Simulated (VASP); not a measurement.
# HfSiSe (P1) in VASP: further runs

Runs on HfSiSe. Level: PBE. Tasks: single point.

Program: VASP 6.6.1. These are calculated values, not measurements. Logs are shortened: lines on timing, memory, paths and dates and some standing lists are left out, and cuts for length are marked.

## Step 1: The structure

The typed cell holds 12 atoms: a = 7.425 Å, b = 3.683 Å, c = 8.461 Å, α = 90.88°, β = 89.52°, γ = 89.68°.

The cell was built by a generator and needn't be a form met in nature.

## Step 2: Single point, PBE

File INCAR:

```
SYSTEM = HfSiSe
PREC = Accurate
ENCUT = 520
EDIFF = 1E-7
ISMEAR = 1
SIGMA = 0.15
LREAL = .False.
LASPH = .True.
NELM = 100
ALGO = Fast
ISIF = 2
LWAVE = .False.
LCHARG = .False.
GGA = PE
NBANDS = 52
```

File KPOINTS:

```
regular mesh
0
Gamma
  2 4 2
  0 0 0
```

File POSCAR:

```
HfSiSe
1.0
    7.4251710000      0.0205800000      0.0310610000
    0.0102900000      3.6825320000     -0.0281950000
    0.0355960000     -0.0646220000      8.4605620000
Hf Si Se
4 4 4
Direct
    0.0195152819      0.4328217522      0.2484537369
    0.4881771221      0.5329169726      0.2375737362
    0.2744534762      0.9645312650      0.7533425273
    0.7517651319      0.0714080570      0.7574321627
    0.9844637775      0.0590053576      0.0052518056
    0.4732720011      0.0275514107      0.9678884819
    0.2576243948      0.4514900347      0.9778621905
    0.7496201155      0.4979297097      0.9695966034
    0.9714031288      0.4538886790      0.6077970516
    0.5170929558      0.4268491846      0.6270396208
    0.2392524468      0.9269395885      0.3799714063
    0.7130702458      0.1085783686      0.3516186859
```

Potentials or basis: VASP PAW PBE potentials, release 64 (Hf_pv, Si, Se).

On the command line:

```
$ cat potpaw_PBE.64/Hf_pv/POTCAR potpaw_PBE.64/Si/POTCAR potpaw_PBE.64/Se/POTCAR > POTCAR
$ mpirun -np 1 vasp_std > vasp.out
```

OUTCAR:

```text
SYSTEM = HfSiSe
   PREC = Accurate
   ENCUT = 520
   EDIFF = 1E-7
   ISMEAR = 1
   LREAL = .False.
   LASPH = .True.
   NELM = 100
   ISIF = 2
   GGA = PE

 ion  position               nearest neighbor table
   1  0.020  0.433  0.248-   5 2.47  11 2.69  12 2.72  11 2.73   7 2.88   9 3.06   8 3.12   5 3.13
                             2 3.50
   2  0.488  0.533  0.238-  12 2.49  11 2.62   7 2.81  12 2.87   6 2.93   6 2.94   8 2.97  11 3.15
                            10 3.33   1 3.50
   3  0.274  0.965  0.753-   6 2.36   7 2.59   7 2.70  10 2.71  10 2.86   5 3.03   9 3.15  11 3.17
                             9 3.18   4 3.57
   4  0.752  0.071  0.757-   8 2.37  10 2.45   9 2.51   6 2.72   5 2.73   8 2.79   9 3.04  10 3.14
                             3 3.57
   5  0.984  0.059  0.005-   8 2.40   1 2.47   7 2.51   8 2.73   4 2.73   7 3.02   3 3.03   1 3.13
[... 7 lines left out ...]
   9  0.971  0.454  0.608-   4 2.51   4 3.04   1 3.06   3 3.15   3 3.18
  10  0.517  0.427  0.627-   4 2.45   3 2.71   3 2.86   4 3.14   2 3.33
  11  0.239  0.927  0.380-   2 2.62   1 2.69   1 2.73   2 3.15   3 3.17
  12  0.713  0.109  0.352-   2 2.49   1 2.72   2 2.87

  LATTYP: Found a triclinic cell.
 ALAT       =    10.4296241917
 B/A-ratio  =     0.3530955903
 C/A-ratio  =     1.6446489959
 COS(alpha) =     0.0027469297
 COS(beta)  =     0.6212513360
 COS(gamma) =     0.7022515589

  Lattice vectors:

 A1 = (  -7.4045910000,   7.3444840000,  -0.0874510000)
 A2 = (   0.0102900000,   3.6825320000,  -0.0281950000)
 A3 = ( -14.8859380000,   0.0234620000,  -8.5226840000)

Analysis of symmetry for initial positions (statically):
=====================================================================
 Subroutine PRICEL returns:
 Original cell was already a primitive cell.

 Routine SETGRP: Setting up the symmetry group for a
 triclinic supercell.

 Subroutine GETGRP returns: Found  1 space group operations
 (whereof  1 operations were pure point group operations)
 out of a pool of  2 trial point group operations.

The static configuration has the point symmetry C_1 .

Analysis of symmetry for dynamics (positions and initial velocities):
=====================================================================
 Subroutine PRICEL returns:
 Original cell was already a primitive cell.

 Routine SETGRP: Setting up the symmetry group for a
 triclinic supercell.

 Subroutine GETGRP returns: Found  1 space group operations
 (whereof  1 operations were pure point group operations)
 out of a pool of  2 trial point group operations.

The dynamic configuration has the point symmetry C_1 .

 Subroutine INISYM returns: Found  1 space group operations
 (whereof  1 operations are pure point group operations),
 and found     1 'primitive' translations

----------------------------------------------------------------------------------------

                                     Primitive cell

  volume of cell :     231.3213

  direct lattice vectors                    reciprocal lattice vectors
     7.425171000  0.020580000  0.031061000     0.134680471 -0.000380695 -0.000569547
     0.010290000  3.682532000 -0.028195000    -0.000761389  0.271570324  0.002077465
     0.035596000 -0.064622000  8.460562000    -0.000496986  0.000906411  0.118204472

  length of vectors
     7.425264487  3.682654311  8.460883667     0.134682213  0.271579337  0.118208992

  position of ions in fractional coordinates (direct lattice)
     0.019515282  0.432821752  0.248453737
     0.488177122  0.532916973  0.237573736
     0.274453476  0.964531265  0.753342527
     0.751765132  0.071408057  0.757432163
     0.984463777  0.059005358  0.005251806
     0.473272001  0.027551411  0.967888482
     0.257624395  0.451490035  0.977862190
     0.749620116  0.497929710  0.969596603
     0.971403129  0.453888679  0.607797052
     0.517092956  0.426849185  0.627039621
     0.239252447  0.926939588  0.379971406
     0.713070246  0.108578369  0.351618686

  ion indices of the primitive-cell ions
   primitive index   ion index
                 1           1
                 2           2
                 3           3
                 4           4
                 5           5
                 6           6
                 7           7
                 8           8
                 9           9
                10          10
                11          11
                12          12

----------------------------------------------------------------------------------------

 KPOINTS: regular mesh

Automatic generation of k-mesh.
 Grid dimensions read from file:
 generate k-points for:    2    4    2

 Generating k-lattice:

  Cartesian coordinates                     Fractional coordinates (reciprocal lattice)
     0.067340235 -0.000190347 -0.000284773     0.500000000  0.000000000  0.000000000
    -0.000190347  0.067892581  0.000519366     0.000000000  0.250000000  0.000000000
    -0.000248493  0.000453206  0.059102236     0.000000000  0.000000000  0.500000000

  Length of vectors
     0.067341107  0.067894834  0.059104496

  Shift w.r.t. Gamma in fractional coordinates (k-lattice)
     0.000000000  0.000000000  0.000000000

 Subroutine IBZKPT returns following result:
 ===========================================

 Found     12 irreducible k-points:

 Following reciprocal coordinates:
            Coordinates               Weight
  0.000000  0.000000  0.000000      1.000000
  0.500000 -0.000000 -0.000000      1.000000
 -0.000000  0.250000  0.000000      2.000000
  0.500000  0.250000 -0.000000      2.000000
 -0.000000  0.500000  0.000000      1.000000
  0.500000  0.500000 -0.000000      1.000000
 -0.000000  0.000000  0.500000      1.000000
  0.500000  0.000000  0.500000      1.000000
 -0.000000  0.250000  0.500000      2.000000
  0.500000  0.250000  0.500000      2.000000
 -0.000000  0.500000  0.500000      1.000000
  0.500000  0.500000  0.500000      1.000000
   k-points           NKPTS =     12   k-points in BZ     NKDIM =     12   number of bands    NBANDS=     52
   number of dos      NEDOS =    301   number of ions     NIONS =     12
   total plane-waves  NPLWV = 100352
   dimension x,y,z NGX =    56 NGY =   28 NGZ =   64
   dimension x,y,z NGXF=   112 NGYF=   56 NGZF=  128
   ions per type =               4   4   4
   NGX,Y,Z   is equivalent  to a cutoff of  12.54, 12.64, 12.58 a.u.
   NGXF,Y,Z  is equivalent  to a cutoff of  25.08, 25.28, 25.15 a.u.
 SYSTEM =  HfSiSe
   PREC   = accura    normal or accurate (medium, high low for compatibility)
   ISTART =      0    job   : 0-new  1-cont  2-samecut
   ICHARG =      2    charge: 1-file 2-atom 10-const
   ISPIN  =      1    spin polarized calculation?
   LNONCOLLINEAR =      F non collinear calculations
   LSORBIT =      F    spin-orbit coupling
   LASPH  =      T    aspherical Exc in radial PAW
   ENCUT  =  520.0 eV  38.22 Ry    6.18 a.u.  13.81  6.85 15.73*2*pi/ulx,y,z
   NELM   =    100;   NELMIN=  2; NELMDL= -5     # of ELM steps
   EDIFF  = 0.1E-06   stopping-criterion for ELM
   LREAL  =      F    real-space projection
   EDIFFG = 0.1E-05   stopping-criterion for IOM
   NSW    =      0    number of steps for IOM
   IBRION =     -1    ionic relax: 0-MD 1-quasi-New 2-CG
   NFREE  =      0    steps in history (QN), initial steepest desc. (CG)
   ISIF   =      2    stress and relaxation
   ISYM   =      2    0-nonsym 1-usesym 2-fastsym
   POTIM  = 0.5000    time-step for ionic-motion
   TEBEG  =    0.0;   TEEND  =   0.0 temperature during run
   PSTRESS=    0.0 pullay stress
   NELECT =      80.0000    total number of electrons
   NUPDOWN=      -1.0000    fix difference up-down
   EMIN   =  10.00;   EMAX   =-10.00  energy-range for DOS
   EFERMI =   0.00;   METHOD = LEGACY
   ISMEAR =     1;   SIGMA  =   0.15  broadening in eV -4-tet -1-fermi 0-gaus
   EFERMI_NEDOS =   21; number of points for ismear=-14 and -15
   IALGO  =     68    algorithm
   IMIX   =      4    mixing-type and parameters
     AMIX     =   0.40;   BMIX     =  1.00
     AMIX_MAG =   1.60;   BMIX_MAG =  1.00
  volume/ion in A,a.u.               =      19.28       130.09
  Fermi-wavevector in a.u.,A,eV,Ry     =   1.149122  2.171526 17.966249  1.320482
  Thomas-Fermi vector in A             =   2.285794
   LORBIT       =      0    0 simple, 1 ext, 2 COOP (PROOUT), +10 PAW based schemes
   GGA     = PE    functional components
   LHFCALC =     F    Hartree Fock is set to
   AEXX    =    0.0000 exact exchange contribution
   IVDW    =     0    specifies the selected vdW correction
   LEPSILON=     F    determine dielectric tensor
   LRPA    =     F    only Hartree local field effects (RPA)
 non-spin polarized calculation
 RMM-DIIS sequential band-by-band and
 Methfessel and Paxton  Order N= 1 SIGMA  =   0.15
  energy-cutoff  :      520.00
  volume of cell :      231.32
 maximum number of plane-waves:      6240
 NGX is ok and might be reduce to    56
   NGX = 27   NGY = 13   NGZ = 31

 number of electron      79.9999995 magnetization

 Free energy of the ion-electron system (eV)
  ---------------------------------------------------
  ext. energy  EPLUGINS =         0.00000000
  ---------------------------------------------------
  free energy    TOTEN  =       -82.64107395 eV

  energy without entropy =      -82.64697109  energy(sigma->0) =      -82.64303966

 E-fermi :   6.3145     XC(G=0): -10.7781

 val. band max:        6.2256867292   @ k =  -0.0000   0.5000   0.5000
 cond. band min:       6.4196496163   @ k =  -0.0000   0.0000   0.5000
 fundamental gap:      0.1939628871
 Fermi energy:         6.3145403845

 k-point     1 :       0.0000    0.0000    0.0000
  band No.  band energies     occupation
      1     -25.1989      2.00000
      2     -25.1163      2.00000
      3     -25.0640      2.00000
      4     -25.0071      2.00000
      5     -24.9552      2.00000
      6     -24.9453      2.00000
[... 649 lines left out ...]
     51       9.8181      0.00000
     52      10.1455      0.00000

------------------------ aborting loop because EDIFF is reached ----------------------------------------

  FORCE on cell =-STRESS in cart. coord.  units (eV):
  Direction    XX          YY          ZZ          XY          YZ          ZX
  --------------------------------------------------------------------------------------
  -------------------------------------------------------------------------------------
  Total        5.1233331      4.3474589     14.9011645     -4.4133227      4.7044853      3.4893596
  in kB       35.4852163     30.1113583    103.2084067    -30.5675445     32.5841936     24.1679937
  external PRESSURE =      56.2683271 kB  Pullay stress =       0.0000000 kB

 VOLUME and BASIS-vectors are now :
 -----------------------------------------------------------------------------
  energy-cutoff  :      520.00
  volume of cell :      231.32
      direct lattice vectors                 reciprocal lattice vectors
     7.425171000  0.020580000  0.031061000     0.134680471 -0.000380695 -0.000569547
     0.010290000  3.682532000 -0.028195000    -0.000761389  0.271570324  0.002077465
     0.035596000 -0.064622000  8.460562000    -0.000496986  0.000906411  0.118204472

 POSITION                                       TOTAL-FORCE (eV/Angst)
 -----------------------------------------------------------------------------------
      0.15820      1.57823      2.09046        -1.022844      1.832462      0.904878
      3.63874      1.95718      2.01015         0.028768      0.373698     -1.427836
      2.07460      3.50888      6.35503        -3.113710     -0.280076     -3.778515
      5.60968      0.22949      6.42964         0.949422     -5.019775     -1.666574
      7.31061      0.23721      0.07335         0.491599     -1.860442     -1.662879
      3.54886      0.04865      8.20280         3.123843     -1.069281      3.811118
      1.95236      1.60474      8.26854        -1.263679      1.634225      1.327746
      5.60570      1.78641      8.21258        -0.207511      2.186768      3.374344
      7.23914      1.65217      5.15968         1.879274      1.445587      0.063188
      3.86622      1.54201      5.30913        -2.245138      2.144042     -0.697878
      1.79955      3.39385      3.19607         0.124343      0.950114      0.007629
      5.30830      0.39180      2.99398         1.255631     -2.337323     -0.255221
 -----------------------------------------------------------------------------------
    total drift:                               -0.000169      0.000015      0.000191

  FREE ENERGIE OF THE ION-ELECTRON SYSTEM (eV)
  ---------------------------------------------------
  free  energy   TOTEN  =       -82.6410739482 eV

  energy  without entropy=      -82.6469710909  energy(sigma->0) =      -82.64303966
```

It took 1.8 min on 1 thread of Intel Xeon 6975P-C (Granite Rapids), shared host; peak memory 0.37 GiB.

What came out:

| Quantity | Value |
| --- | --- |
| Free energy | -82.6411 eV |
| Pressure | 5.6 GPa |
| Largest force | 5.374 eV/Å |
| Band gap on the k mesh | 0.19 eV, indirect (least direct gap 0.23 eV) |

Forces on the atoms (eV/Å):
```
Hf  -1.023  1.832  0.905
Hf   0.029  0.374 -1.428
Hf  -3.114 -0.280 -3.779
Hf   0.949 -5.020 -1.667
Si   0.492 -1.860 -1.663
Si   3.124 -1.069  3.811
Si  -1.264  1.634  1.328
Si  -0.208  2.187  3.374
Se   1.879  1.446  0.063
Se  -2.245  2.144 -0.698
Se   0.124  0.950  0.008
Se   1.256 -2.337 -0.255
```

Stress tensor (GPa, compression positive):
```
 3.55 -3.06  2.42
-3.06  3.01  3.26
 2.42  3.26 10.32
```

Levels at points of the mesh, in eV from the valence-band top:
| k point | band 36 | band 37 | band 38 | band 39 | band 40 | band 41 | band 42 | band 43 | band 44 | band 45 |
| --- | --- | --- | --- | --- | --- | --- | --- | --- | --- | --- |
| (0.00, 0.00, 0.00) | -1.37 | -0.90 | -0.82 | -0.70 | -0.13 | 0.21 | 0.68 | 0.73 | 1.13 | 1.51 |
| (0.50, 0.00, 0.00) | -1.22 | -0.99 | -0.87 | -0.46 | -0.06 | 0.64 | 0.79 | 0.81 | 1.41 | 1.48 |
| (0.00, 0.50, 0.00) | -1.75 | -1.43 | -1.12 | -1.09 | -0.12 | 0.43 | 0.89 | 1.63 | 2.14 | 2.57 |
| (0.50, 0.50, 0.00) | -2.30 | -1.95 | -1.63 | -1.51 | -0.93 | 1.40 | 1.57 | 1.93 | 1.99 | 2.14 |
| (0.00, 0.00, 0.50) | -1.13 | -1.05 | -0.89 | -0.47 | -0.04 | 0.19 | 0.71 | 0.99 | 1.15 | 1.53 |
| (0.50, 0.00, 0.50) | -1.38 | -1.02 | -0.96 | -0.53 | -0.23 | 0.25 | 0.63 | 0.98 | 1.08 | 1.35 |
| (0.00, 0.50, 0.50) | -1.82 | -1.40 | -1.08 | -0.57 | 0.00 | 0.55 | 0.72 | 1.02 | 1.13 | 2.00 |
| (0.50, 0.50, 0.50) | -2.27 | -1.84 | -1.58 | -1.30 | -1.17 | 0.78 | 1.20 | 1.27 | 1.62 | 2.23 |

Caveat: the k mesh is coarse (spacing up to 0.43 Å⁻¹), so the values aren't converged; spin-orbit coupling is left out, which moves the levels of the heavy elements; forces of over 1 eV/Å show positions far from the minimum, so gaps and moduli don't describe the material at rest. A k mesh can miss the band edges.

(Part 1 of 2 ends here.)
